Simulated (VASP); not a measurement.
Input of a VASP 6.6.1 run:

Contents of INCAR:

```
  PREC = Accurate
  ENCUT = 520
  EDIFF = 1E-6
  ISMEAR = -1
  SIGMA = 0.1
  LREAL = False
  LASPH = True
  NELM = 150
  ALGO = Normal
  ISIF = 2
  LWAVE = False
  LCHARG = False
  ISPIN = 2
  MAGMOM = 0.3 -3.2 3.2 0 0 0 0
  LORBIT = 11
  LMAXMIX = 6
  GGA = PE
  NBANDS = 39
```

File KPOINTS:

```
regular mesh
0
Gamma
  5 5 5
```

Contents of POSCAR:

```
CeFe2S4
1.0
    3.8913245558      0.0000002703      0.0000000637
   -1.9456625120      3.3699857846     -0.0000006975
   -0.0000000561     -2.2466547212     12.9547211743
Ce Fe S
1 2 4
Direct
   -0.0000060642     -0.0000121284     -0.0000181926
    0.1868203162      0.3736406324      0.5604609486
    0.8131890207      0.6263780413      0.4395670620
    0.1302040243      0.2604080486      0.3906120729
    0.8698054767      0.7396109534      0.6094164301
    0.2947093398      0.5894186795      0.8841280193
    0.7052778866      0.4105557731      0.1158336597
```

Potentials or basis: VASP PAW PBE potentials, release 64 (Ce, Fe, S).

Run with:

```sh
$ cat potpaw_PBE.64/Ce/POTCAR potpaw_PBE.64/Fe/POTCAR potpaw_PBE.64/S/POTCAR > POTCAR
$ mpirun -np 1 vasp_std > vasp.out
```

**Question.** What does it give for the largest force?

**Answer.** 0.019 eV/Å.

**Question.** Predict the pressure.

**Answer.** 0.0 GPa.

**Question.** Estimate the band gap on the k mesh.

**Answer.** None (metal or under the smearing width).

**Question.** What does it give for the net moment?

**Answer.** 0.00 μB per cell.

Forces in eV/Å, atoms in the order of the input:
```
Ce   0.000  0.000  0.000
Fe   0.000  0.000  0.003
Fe   0.000  0.000 -0.003
S    0.000  0.000 -0.019
S    0.000  0.000  0.019
S    0.000  0.000  0.004
S    0.000  0.000 -0.004
```

Caveat: the k mesh is coarse (spacing up to 0.38 Å⁻¹), so the values aren't converged; the magnetic or orbital state may not be the lowest; spin-orbit coupling is left out, which moves the levels of the heavy elements; this functional lacks dispersion, which binds the layers, so the pressure and a relaxed spacing across them are unreliable; without U or exact exchange the f levels are misplaced, which can close gaps and shift moments and volumes. The state reached can hang on the start; a lower one may exist.

The PBE single point behind this (7 atoms in its input) took 11 min of wall time on one MPI rank of Intel Xeon 6975P-C (Granite Rapids). The host was shared with other jobs.
